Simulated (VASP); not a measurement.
Level of theory: LDA (Ceperley-Alder, Perdew-Zunger), VASP's LDA PAW potentials (set 64) (plane waves; VASP).

VASP ran on this input.

File KPOINTS:
```
Regular mesh
0
Gamma
  5 5 4
0 0 0
```

### POSCAR
```
CdTe
1.0
  4.6695282013   0.0000000000   0.0000000000
  0.0000000000   4.6695282013   0.0000000000
  0.0000000000   0.0000000000   6.2452120677
Cd Te
2 2
Direct
  0.0000000000   0.0000000000   0.0000000000
  0.5000000000   0.5000000000   0.5000000000
  0.5000000000   0.0000000000   0.2500000000
  0.0000000000   0.5000000000   0.7500000000
```

**INCAR**
```
SYSTEM = CdTe
PREC = Accurate
ENCUT = 500
EDIFF = 1E-6
NELM = 100
ALGO = Normal
LREAL = .FALSE.
LASPH = .TRUE.
ISMEAR = 0
SIGMA = 0.05
LMAXMIX = 4
LWAVE = .FALSE.
LCHARG = .FALSE.
IBRION = 2
ISIF = 3
NSW = 30
EDIFFG = -0.01
LATTICE_CONSTRAINTS = .FALSE. .FALSE. .TRUE.
```

POTCAR, in this order: Cd Te (LDA.64 set). Program: vasp_std.

Output

OSZICAR:
```
       N       E                     dE             d eps       ncg     rms          rms(c)
DAV:   1     0.228612962556E+03    0.22861E+03   -0.15962E+04   792   0.138E+03
DAV:   2    -0.367466712421E+00   -0.22898E+03   -0.22467E+03   888   0.334E+02
DAV:   3    -0.123948181064E+02   -0.12027E+02   -0.11998E+02   942   0.779E+01
DAV:   4    -0.125490831854E+02   -0.15427E+00   -0.15423E+00   984   0.784E+00
DAV:   5    -0.125506937658E+02   -0.16106E-02   -0.16105E-02   942   0.822E-01    0.821E+00
DAV:   6    -0.121059822326E+02    0.44471E+00   -0.10672E+00   868   0.110E+01    0.647E+00
DAV:   7    -0.120665601511E+02    0.39422E-01   -0.34463E-01   870   0.324E+00    0.228E+00
DAV:   8    -0.120617232386E+02    0.48369E-02   -0.32306E-02   846   0.209E+00    0.743E-01
DAV:   9    -0.120613125987E+02    0.41064E-03   -0.33773E-03   882   0.619E-01    0.208E-01
DAV:  10    -0.120611876905E+02    0.12491E-03   -0.49237E-04   864   0.213E-01    0.735E-02
DAV:  11    -0.120611891449E+02   -0.14544E-05   -0.22624E-04   828   0.139E-01    0.255E-02
DAV:  12    -0.120611854478E+02    0.36971E-05   -0.27180E-05   882   0.556E-02    0.175E-02
DAV:  13    -0.120611859717E+02   -0.52397E-06   -0.48236E-06   876   0.115E-02
   1 F= -.12061186E+02 E0= -.12061186E+02  d E =-.120612E+02
       N       E                     dE             d eps       ncg     rms          rms(c)
DAV:   1    -0.120848713503E+02   -0.23686E-01   -0.66406E-01   834   0.764E+00    0.105E+00
DAV:   2    -0.120671634083E+02    0.17708E-01   -0.50507E-02   864   0.291E+00    0.378E-01
DAV:   3    -0.120647800431E+02    0.23834E-02   -0.47629E-03   834   0.569E-01    0.293E-01
DAV:   4    -0.120641358055E+02    0.64424E-03   -0.84059E-04   852   0.248E-01    0.492E-02
DAV:   5    -0.120640992682E+02    0.36537E-04   -0.15657E-04   858   0.143E-01    0.382E-02
DAV:   6    -0.120641000366E+02   -0.76848E-06   -0.25423E-05   834   0.482E-02    0.154E-02
DAV:   7    -0.120640988513E+02    0.11854E-05   -0.72433E-06   792   0.322E-02    0.303E-03
DAV:   8    -0.120640988887E+02   -0.37439E-07   -0.38091E-07   456   0.623E-03
   2 F= -.12064099E+02 E0= -.12064099E+02  d E =-.291292E-02
       N       E                     dE             d eps       ncg     rms          rms(c)
DAV:   1    -0.120933355361E+02   -0.29237E-01   -0.90364E-01   834   0.891E+00    0.122E+00
DAV:   2    -0.120692089241E+02    0.24127E-01   -0.68958E-02   864   0.341E+00    0.441E-01
DAV:   3    -0.120659703249E+02    0.32386E-02   -0.65027E-03   816   0.665E-01    0.341E-01
DAV:   4    -0.120650987538E+02    0.87157E-03   -0.11499E-03   840   0.293E-01    0.574E-02
DAV:   5    -0.120650489037E+02    0.49850E-04   -0.21680E-04   846   0.168E-01    0.446E-02
DAV:   6    -0.120650498888E+02   -0.98511E-06   -0.34734E-05   822   0.564E-02    0.181E-02
DAV:   7    -0.120650483464E+02    0.15424E-05   -0.96650E-06   816   0.374E-02    0.358E-03
DAV:   8    -0.120650483977E+02   -0.51306E-07   -0.50293E-07   408   0.709E-03
   3 F= -.12065048E+02 E0= -.12065048E+02  d E =-.386243E-02
       N       E                     dE             d eps       ncg     rms          rms(c)
DAV:   1    -0.120656094389E+02   -0.56109E-03   -0.17146E-02   834   0.123E+00    0.172E-01
DAV:   2    -0.120651529952E+02    0.45644E-03   -0.12964E-03   864   0.472E-01    0.622E-02
DAV:   3    -0.120650915934E+02    0.61402E-04   -0.12149E-04   816   0.918E-02    0.487E-02
DAV:   4    -0.120650743084E+02    0.17285E-04   -0.22416E-05   840   0.397E-02    0.802E-03
DAV:   5    -0.120650733250E+02    0.98339E-06   -0.40593E-06   748   0.231E-02
   4 F= -.12065073E+02 E0= -.12065073E+02  d E =-.388735E-02
```

File OUTCAR:
```
------------------------ aborting loop because EDIFF is reached ----------------------------------------
  FORCE on cell =-STRESS in cart. coord.  units (eV):
  Direction    XX          YY          ZZ          XY          YZ          ZX
  --------------------------------------------------------------------------------------
  Total       -0.9015493     -0.9015493      0.0002558      0.0000000      0.0000000      0.0000000
  in kB      -10.7555326    -10.7555326      0.0030521      0.0000000      0.0000000      0.0000000
  external PRESSURE =      -7.1693377 kB  Pullay stress =       0.0000000 kB
  volume of cell :      134.30
      direct lattice vectors                 reciprocal lattice vectors
     4.669528201  0.000000000  0.000000000     0.214154398  0.000000000  0.000000000
     0.000000000  4.669528201  0.000000000     0.000000000  0.214154398  0.000000000
     0.000000000  0.000000000  6.159168997     0.000000000  0.000000000  0.162359565
  FREE ENERGIE OF THE ION-ELECTRON SYSTEM (eV)
  ---------------------------------------------------
  free  energy   TOTEN  =       -12.0650733250 eV

  energy  without entropy=      -12.0650733250  energy(sigma->0) =      -12.06507333

 reached required accuracy - stopping structural energy minimisation
```
(Selected blocks of OUTCAR.)

File CONTCAR:
```
CdTe
   1.00000000000000
     4.6695282013000003    0.0000000000000000    0.0000000000000000
     0.0000000000000000    4.6695282013000003    0.0000000000000000
     0.0000000000000000    0.0000000000000000    6.1591689968833290
  Cd              Te
     2     2
Direct
     0.0000000000000000    0.0000000000000000    0.0000000000000000
     0.5000000000000000    0.5000000000000000    0.5000000000000000
     0.5000000000000000    0.0000000000000000    0.2500000000000000
     0.0000000000000000    0.5000000000000000    0.7500000000000000
```

The compound is CdTe in the zinc blende structure. This cell is a film held at an in-plane strain of +3 % and +3 %. Symmetry was kept, so distortions that lower it aren't found.
